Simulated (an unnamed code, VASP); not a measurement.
# HfO2 in two plane-wave programs, part 2 of 3

One calculation is typed for both programs; each brings its own data sets. How far apart do they land? The cell is taken from a series of runs on this material, whose earlier steps may have relaxed, scaled, displaced or heated it; both programs get it as it stands.

VASP 6.6.1 and the unnamed code.

So far: Set-up; VASP: zone-centre phonons, LDA.

## Step 2: VASP: zone-centre phonons, LDA (continued)

Level of this step: LDA; plane waves and PAW (Hf_pv, O) (VASP).

From OUTCAR (step 2):

```text
ion  position               nearest neighbor table
   1  0.000  0.000  0.353-   2 2.08   3 2.08   3 2.08   2 2.08   3 2.08   2 2.08
   2  0.333  0.667  0.387-   1 2.08   1 2.08   1 2.08
   3  0.667  0.333  0.320-   1 2.08   1 2.08   1 2.08

  LATTYP: Found a hexagonal cell.
 ALAT       =     3.1956811060
 C/A-ratio  =     8.8582055158

 Subroutine GETGRP returns: Found 12 space group operations
 (whereof  6 operations were pure point group operations)

The static configuration has the point symmetry C_3v.
 The point group associated with its full space group is D_3d.

 Found     19 irreducible k-points:

   k-points           NKPTS =     19   k-points in BZ     NKDIM =     19   number of bands    NBANDS=     17

   dimension x,y,z NGX =    28 NGY =   28 NGZ =  240
   dimension x,y,z NGXF=    56 NGYF=   56 NGZF=  480

   ENCUT  =  600.0 eV  44.10 Ry    6.64 a.u.   6.38  6.38 56.54*2*pi/ulx,y,z

   NELECT =      22.0000    total number of electrons

 k-points in reciprocal lattice and weights: Automatic mesh
   0.00000000  0.00000000  0.00000000       0.007
   0.08333333  0.00000000  0.00000000       0.042
   0.16666667  0.00000000  0.00000000       0.042
   0.25000000  0.00000000  0.00000000       0.042
   0.33333333  0.00000000  0.00000000       0.042
   0.41666667  0.00000000  0.00000000       0.042
   0.50000000  0.00000000  0.00000000       0.021
   0.08333333  0.08333333  0.00000000       0.042
   0.16666667  0.08333333  0.00000000       0.083
[...]
0.33333333  0.25000000  0.00000000       0.083
   0.33333333  0.33333333  0.00000000       0.014

 average (electrostatic) potential at core
       1 -47.2447       2 -80.7445       3 -80.7445

  Total       -0.6717920     -0.6717920     -0.4526951      0.0000000      0.0000000      0.0000000
  in kB       -4.2991116     -4.2991116     -2.8970080      0.0000000      0.0000000      0.0000000
  external PRESSURE =      -3.8317437 kB  Pullay stress =       0.0000000 kB

  energy-cutoff  :      600.00
  volume of cell :      250.36
      direct lattice vectors                 reciprocal lattice vectors
     3.195681106  0.000000000  0.000000000     0.312922337  0.180665796 -0.000000000
    -1.597840553  2.767541020  0.000000000     0.000000000  0.361331591  0.000000000
     0.000000000  0.000000000 28.308000000     0.000000000 -0.000000000  0.035325703

 POSITION                                       TOTAL-FORCE (eV/Angst)
 -----------------------------------------------------------------------------------
      0.00000      0.00000     10.00000         0.000000      0.000000     -0.000000
     -0.00000      1.84503     10.95434        -0.000000      0.000000     -0.190119
      1.59784      0.92251      9.04566         0.000000     -0.000000      0.190119
 -----------------------------------------------------------------------------------
    total drift:                                0.000000     -0.000000      0.000001

 MACROSCOPIC STATIC DIELECTRIC TENSOR (including local field effects in DFT)
 ------------------------------------------------------
           1.616547     0.000000     0.000000
           0.000000     1.616547     0.000000
           0.000000     0.000000     1.115217
 ------------------------------------------------------

 PIEZOELECTRIC TENSOR (including local field effects)  for field in x, y, z        (C/m^2)
          XX          YY          ZZ          XY          YZ          ZX
  --------------------------------------------------------------------------------
  x     0.00000     0.00000     0.00000    -0.00000    -0.00000     0.00000
  y    -0.00000    -0.00000    -0.00000     0.00000     0.00000     0.00000
  z     0.00000    -0.00000     0.00000     0.00000     0.00000     0.00000

 BORN EFFECTIVE CHARGES (including local field effects) (in |e|, cummulative output)
 ---------------------------------------------------------------------------------
 ion    1
    1     6.10160     0.00000     0.00000
    2     0.00000     6.10160     0.00000
    3     0.00000     0.00000     1.01357
 ion    2
    1    -3.05080     0.00000     0.00000
    2     0.00000    -3.05080    -0.00000
    3     0.00000     0.00000    -0.50679
 ion    3
    1    -3.05080     0.00000     0.00000
    2     0.00000    -3.05080     0.00000
    3     0.00000     0.00000    -0.50679

 Eigenvectors and eigenvalues of the dynamical matrix
 ----------------------------------------------------

   1 f  =   16.824168 THz   105.709364 2PiTHz  561.193829 cm-1    69.579136 meV
             X         Y         Z           dx          dy          dz
      0.000000  0.000000 10.000000     0.000000    0.000000    0.000000
     -0.000000  1.845027 10.954336     0.000000   -0.000000   -0.707107
      1.597841  0.922514  9.045664     0.000000    0.000000    0.707107

   2 f  =   16.110634 THz   101.226096 2PiTHz  537.392891 cm-1    66.628197 meV
             X         Y         Z           dx          dy          dz
      0.000000  0.000000 10.000000     0.000000    0.000000    0.390020
     -0.000000  1.845027 10.954336     0.000000   -0.000000   -0.651108
      1.597841  0.922514  9.045664     0.000000    0.000000   -0.651108

   3 f  =   16.088529 THz   101.087212 2PiTHz  536.655576 cm-1    66.536781 meV
             X         Y         Z           dx          dy          dz
      0.000000  0.000000 10.000000    -0.000000    0.000000    0.000000
     -0.000000  1.845027 10.954336    -0.000014   -0.707107   -0.000000
      1.597841  0.922514  9.045664     0.000014    0.707107    0.000000

   4 f  =   16.088529 THz   101.087212 2PiTHz  536.655576 cm-1    66.536781 meV
             X         Y         Z           dx          dy          dz
      0.000000  0.000000 10.000000     0.000000   -0.000000   -0.000000
     -0.000000  1.845027 10.954336     0.707107   -0.000014    0.000000
      1.597841  0.922514  9.045664    -0.707107    0.000014    0.000000

   5 f  =    8.820777 THz    55.422576 2PiTHz  294.229445 cm-1    36.479785 meV
             X         Y         Z           dx          dy          dz
      0.000000  0.000000 10.000000     0.000002   -0.390047    0.000000
     -0.000000  1.845027 10.954336    -0.000004    0.651100    0.000000
      1.597841  0.922514  9.045664    -0.000004    0.651100    0.000000

   6 f  =    8.820777 THz    55.422576 2PiTHz  294.229445 cm-1    36.479785 meV
             X         Y         Z           dx          dy          dz
      0.000000  0.000000 10.000000     0.390047    0.000002   -0.000000
     -0.000000  1.845027 10.954336    -0.651100   -0.000004    0.000000
      1.597841  0.922514  9.045664    -0.651100   -0.000004    0.000000

   7 f/i=    0.001355 THz     0.008513 2PiTHz    0.045192 cm-1     0.005603 meV
             X         Y         Z           dx          dy          dz
      0.000000  0.000000 10.000000    -0.876344   -0.282639   -0.000000
     -0.000000  1.845027 10.954336    -0.262490   -0.084659    0.000000
      1.597841  0.922514  9.045664    -0.262490   -0.084659   -0.000000

   8 f/i=    0.001355 THz     0.008513 2PiTHz    0.045192 cm-1     0.005603 meV
             X         Y         Z           dx          dy          dz
      0.000000  0.000000 10.000000     0.282639   -0.876344   -0.000000
     -0.000000  1.845027 10.954336     0.084659   -0.262490   -0.000000
      1.597841  0.922514  9.045664     0.084659   -0.262490    0.000000

   9 f/i=    0.002010 THz     0.012628 2PiTHz    0.067038 cm-1     0.008312 meV
             X         Y         Z           dx          dy          dz
      0.000000  0.000000 10.000000     0.000000    0.000000   -0.920806
     -0.000000  1.845027 10.954336     0.000000   -0.000000   -0.275786
      1.597841  0.922514  9.045664     0.000000    0.000000   -0.275786

 MACROSCOPIC STATIC DIELECTRIC TENSOR IONIC CONTRIBUTION
 ------------------------------------------------------
           3.113514     0.000000    -0.000000
           0.000000     3.113514     0.000000
          -0.000000     0.000000     0.025757
 ------------------------------------------------------

 ELASTIC MODULI CONTR FROM IONIC RELAXATION (kBar)
 Direction    XX          YY          ZZ          XY          YZ          ZX
 --------------------------------------------------------------------------------
 XX        -157.5781   -118.0160   -174.3846     -0.0000     59.6123      0.0000
 YY        -118.0160   -157.5781   -174.3846      0.0000    -59.6123     -0.0000
 ZZ        -174.3846   -174.3846   -220.6868     -0.0000     -0.0000      0.0000
 XY          -0.0000      0.0000     -0.0000    -19.7810      0.0000     64.9618
 YZ          59.6123    -59.6123     -0.0000      0.0000   -179.6483     -0.0000
 ZX           0.0000     -0.0000      0.0000     64.9618     -0.0000   -213.3378
 --------------------------------------------------------------------------------

 PIEZOELECTRIC TENSOR IONIC CONTR  for field in x, y, z        (C/m^2)
          XX          YY          ZZ          XY          YZ          ZX
  --------------------------------------------------------------------------------
  x     0.00000    -0.00000    -0.00000     0.00000    -0.00000    -0.00000
  y    -0.00000     0.00000    -0.00000     0.00000     0.00000    -0.00000
  z     0.00000     0.00000     0.00000    -0.00000    -0.00000     0.00000
```

Harder data sets than Hf_pv exist (the GW ones), and pressures, volumes and forces can shift noticeably with them.

(Continued in part 3 of 3.)

[Lines on the potential files, build, host, timing and source positions are cut from VASP's logs without a mark.]

[Logs are printed without paths, hosts, clocks, repeated set-up lines and the standing remarks that a program may print on its own settings, such as how far it seeks lower states.]

[Hosts, paths, dates, database ids (printed as entryN), source tags and the programs' standing remarks are cut or masked in the printed files.]

[VASP runs that did not converge can be left out without a line of their own.]
